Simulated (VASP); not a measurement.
Computed with PBEsol GGA, VASP's PBE PAW potentials (set 64) (plane waves; VASP 6.6.1).

Input for VASP

### POSCAR
```
KI
1
   -0.0000000000     2.8856408424     2.8856408424
    2.8856408424     0.0000000000     2.8856408424
    2.8856408424     2.8856408424    -0.0000000000
K I
1 1
Direct
  0.0000000000   1.0000000000   0.0000000000
  0.5000000000   0.5000000000   0.5000000000
```

File KPOINTS:
```
Automatic mesh
0
Gamma
6 6 6
0 0 0
```

INCAR:
```
SYSTEM = KI
PREC = Accurate
ENCUT = 480
EDIFF = 1E-7
NELM = 100
ALGO = Normal
LREAL = .FALSE.
LASPH = .TRUE.
ISMEAR = 0
SIGMA = 0.05
GGA = PS
LMAXMIX = 4
LWAVE = .FALSE.
LCHARG = .FALSE.
ISIF = 3
IBRION = 2
NSW = 40
EDIFFG = -0.01
PSTRESS = 300
```

POTCAR, in this order: K_sv I (PBE.64 set). Program: vasp_std.

The resulting files:

OSZICAR:
```
       N       E                     dE             d eps       ncg     rms          rms(c)
DAV:   1     0.936971234607E+02    0.93697E+02   -0.68834E+03   384   0.115E+03
DAV:   2     0.729967229968E+00   -0.92967E+02   -0.86859E+02   472   0.273E+02
DAV:   3    -0.369137953698E+01   -0.44213E+01   -0.43923E+01   500   0.527E+01
DAV:   4    -0.385813992233E+01   -0.16676E+00   -0.16648E+00   632   0.983E+00
DAV:   5    -0.385994772165E+01   -0.18078E-02   -0.18077E-02   504   0.894E-01    0.129E+01
DAV:   6    -0.378970885819E+01    0.70239E-01   -0.86674E-02   472   0.232E+00    0.831E+00
DAV:   7    -0.378244402474E+01    0.72648E-02   -0.13141E-01   488   0.260E+00    0.601E-01
DAV:   8    -0.377931099780E+01    0.31330E-02   -0.26730E-02   476   0.152E+00    0.165E-01
DAV:   9    -0.377941346436E+01   -0.10247E-03   -0.12261E-03   512   0.297E-01    0.845E-02
DAV:  10    -0.377943069110E+01   -0.17227E-04   -0.97034E-05   496   0.964E-02    0.649E-02
DAV:  11    -0.377942812216E+01    0.25689E-05   -0.31725E-05   500   0.635E-02    0.131E-02
DAV:  12    -0.377942767636E+01    0.44580E-06   -0.27251E-06   560   0.155E-02    0.423E-03
DAV:  13    -0.377942760464E+01    0.71724E-07   -0.36559E-07   500   0.493E-03
   1 F= 0.52190180E+01 E0= 0.52190180E+01  d E =0.521902E+01
```

OUTCAR:
```
------------------------ aborting loop because EDIFF is reached ----------------------------------------
  FORCE on cell =-STRESS in cart. coord.  units (eV):
  Direction    XX          YY          ZZ          XY          YZ          ZX
  --------------------------------------------------------------------------------------
  Total        8.9900506      8.9900506      8.9900506     -0.0000000      0.0000000      0.0000000
  in kB      299.7201180    299.7201180    299.7201180     -0.0000000      0.0000000      0.0000000
  external PRESSURE =      -0.2798820 kB  Pullay stress =     300.0000000 kB
  volume of cell :       48.06
      direct lattice vectors                 reciprocal lattice vectors
     0.000000000  2.885640842  2.885640842    -0.173271737  0.173271737  0.173271737
     2.885640842  0.000000000  2.885640842     0.173271737 -0.173271737  0.173271737
     2.885640842  2.885640842  0.000000000     0.173271737  0.173271737 -0.173271737
  FREE ENERGIE OF THE ION-ELECTRON SYSTEM (eV)
  ---------------------------------------------------
  free  energy   TOTEN  =        -3.7794276046 eV

  energy  without entropy=       -3.7794276046  energy(sigma->0) =       -3.77942760
  enthalpy is  TOTEN    =         5.2190180192 eV   P V=        8.9984456238

 reached required accuracy - stopping structural energy minimisation
```
(Selected blocks of OUTCAR.)

The compound is KI in the rock salt structure. It was relaxed first under an external pressure of 30 GPa. The cell is hypothetical at this pressure: real KI changes to the CsCl structure far below it, but symmetry holds the rock salt structure in the relaxation.
